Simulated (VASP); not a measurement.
All values below come from PBE GGA with D3 dispersion (zero damping), VASP's PBE PAW potentials (set 64) (plane waves; VASP 6.6.1).

A VASP calculation is set up with these files.

### KPOINTS
```
k-points along high-symmetry lines
15
Line-mode
Reciprocal
  0.000000   0.000000   0.000000 ! GAMMA
  0.500000  -0.500000   0.500000 ! H

  0.500000  -0.500000   0.500000 ! H
  0.000000   0.000000   0.500000 ! N

  0.000000   0.000000   0.500000 ! N
  0.000000   0.000000   0.000000 ! GAMMA

  0.000000   0.000000   0.000000 ! GAMMA
  0.250000   0.250000   0.250000 ! P

  0.250000   0.250000   0.250000 ! P
  0.500000  -0.500000   0.500000 ! H

  0.250000   0.250000   0.250000 ! P
  0.000000   0.000000   0.500000 ! N
```

**INCAR**
```
ALGO = Normal
EDIFF = 1E-7
ENCUT = 520
GGA = PE
ICHARG = 11
ISMEAR = 0
IVDW = 11
LASPH = .True.
LCHARG = .False.
LMAXMIX = 4
LORBIT = 11
LREAL = .False.
LWAVE = .False.
NELM = 100
PREC = Accurate
SIGMA = 0.05
SYSTEM = V
```

File POSCAR:
```
V
1.0
 -1.4784515023   1.4784515023   1.4784515023
  1.4784515023  -1.4784515023   1.4784515023
  1.4784515023   1.4784515023  -1.4784515023
V
1
Cartesian
  0.0000000000   0.0000000000   0.0000000000
```

POTCAR, in this order: V_sv (PBE.64 set). Program: vasp_std. Read from the step before: CHGCAR.

The run wrote:

**OUTCAR**
```
 ion  position               nearest neighbor table
   1  0.000  0.000  0.000-
  LATTYP: Found a body centered cubic cell.
 ALAT       =     2.9569030046
 Subroutine PRICEL returns:
 Original cell was already a primitive cell.
 Subroutine GETGRP returns: Found 48 space group operations
The static configuration has the point symmetry O_h .
The dynamic configuration has the point symmetry O_h .
 Subroutine INISYM returns: Found 48 space group operations
   k-points           NKPTS =     90   k-points in BZ     NKDIM =     90   number of bands    NBANDS=     10
   number of dos      NEDOS =    301   number of ions     NIONS =      1
   total plane-waves  NPLWV =   8000
   dimension x,y,z NGX =    20 NGY =   20 NGZ =   20
   dimension x,y,z NGXF=    40 NGYF=   40 NGZF=   40
   ions per type =               1
   PREC   = accura    normal or accurate (medium, high low for compatibility)
   ISTART =      0    job   : 0-new  1-cont  2-samecut
   ICHARG =     11    charge: 1-file 2-atom 10-const
   ISPIN  =      1    spin polarized calculation?
   LNONCOLLINEAR =      F non collinear calculations
   LSORBIT =      F    spin-orbit coupling
   INIWAV =      1    electr: 0-lowe 1-rand  2-diag
   ENCUT  =  520.0 eV  38.22 Ry    6.18 a.u.   4.76  4.76  4.76*2*pi/ulx,y,z
   NELM   =    100;   NELMIN=  2; NELMDL= -5     # of ELM steps
   EDIFF  = 0.1E-06   stopping-criterion for ELM
   LREAL  =      F    real-space projection
   NLSPLINE    = F    spline interpolate recip. space projectors
   LMAXMIX     =    4 max onsite mixed and CHGCAR
   VOSKOWN=      0    Vosko Wilk Nusair interpolation
   EDIFFG = 0.1E-05   stopping-criterion for IOM
   NSW    =      0    number of steps for IOM
   NBLOCK =      1;   KBLOCK =      1    inner block; outer block
   IBRION =     -1    ionic relax: 0-MD 1-quasi-New 2-CG
   NFREE  =      0    steps in history (QN), initial steepest desc. (CG)
   ISIF   =      2    stress and relaxation
   ISYM   =      2    0-nonsym 1-usesym 2-fastsym
   TEIN   =    0.0    initial temperature
   TEBEG  =    0.0;   TEEND  =   0.0 temperature during run
   SMASS  =  -3.00    Nose mass-parameter (am)
...
```

**OSZICAR**
```
       N       E                     dE             d eps       ncg     rms          rms(c)
DAV:   1     0.869070730166E+02    0.86907E+02   -0.75721E+03  1800   0.145E+03
DAV:   2    -0.848984313559E+01   -0.95397E+02   -0.93161E+02  1848   0.372E+02
DAV:   3    -0.987870005385E+01   -0.13889E+01   -0.13647E+01  1858   0.529E+01
DAV:   4    -0.988910797715E+01   -0.10408E-01   -0.10386E-01  1894   0.441E+00
DAV:   5    -0.988921377350E+01   -0.10580E-03   -0.10580E-03  1854   0.467E-01
DAV:   6    -0.988921620617E+01   -0.24327E-05   -0.24326E-05  1862   0.659E-02
DAV:   7    -0.988921628153E+01   -0.75362E-07   -0.75439E-07  1804   0.104E-02
   1 F= -.10430926E+02 E0= -.10427157E+02  d E =-.753741E-02
```

**OUTCAR**
```
 val. band max:       10.6429725176   @ k =   0.0000   0.0000   0.0357

 cond. band min:      10.6474244397   @ k =   0.0000   0.0000   0.0000



 k-point     1 :       0.0000    0.0000    0.0000
  band No.  band energies     occupation
      1     -53.4462      2.00000
      2     -26.6758      2.00000
      3     -26.6758      2.00000
      4     -26.6758      2.00000
      5       3.5573      2.00000
      6      10.6474      0.90355
      7      10.6474      0.90352
      8      10.6474      0.90352
      9      12.7628      0.00000
     10      12.7628      0.00000

 k-point     2 :       0.0357   -0.0357    0.0357
  band No.  band energies     occupation
      1     -53.4405      2.00000
      2     -26.6947      2.00000
      3     -26.6839      2.00000
      4     -26.6839      2.00000
      5       3.6650      2.00000
      6      10.6396      1.07907
      7      10.6396      1.07905
      8      10.6861      0.22454
      9      12.6739      0.00000
     10      12.7960      0.00000

 k-point     3 :       0.0714   -0.0714    0.0714
  band No.  band energies     occupation
      1     -53.4238      2.00000
      2     -26.7488      2.00000
      3     -26.7080      2.00000
      4     -26.7080      2.00000
      5       3.9809      2.00000
      6      10.6226      1.43877
      7      10.6226      1.43875
      8      10.8007      0.00001
      9      12.4147      0.00000
     10      12.8914      0.00000

 k-point     4 :       0.1071   -0.1071    0.1071
  band No.  band energies     occupation
      1     -53.3971      2.00000
      2     -26.8308      2.00000
      3     -26.7471      2.00000
      4     -26.7471      2.00000
      5       4.4844      2.00000
      6      10.6134      1.59987
      7      10.6134      1.59986
      8      10.9875      0.00000
      9      12.0063      0.00000
     10      13.0381      0.00000

 k-point     5 :       0.1429   -0.1429    0.1429
  band No.  band energies     occupation
...
```

The density is held fixed in this step, so its total energy and stress have no physical meaning. The occupations and the printed band edges come from filling only the k-points on the path, so they don't give the true Fermi level. The small distance between the printed edges is not a band gap: V is a metal.

The compound is V in the bcc structure. It was relaxed first, which changed the volume by -7 %. The run is not spin-polarised, so no magnetic state was tried.
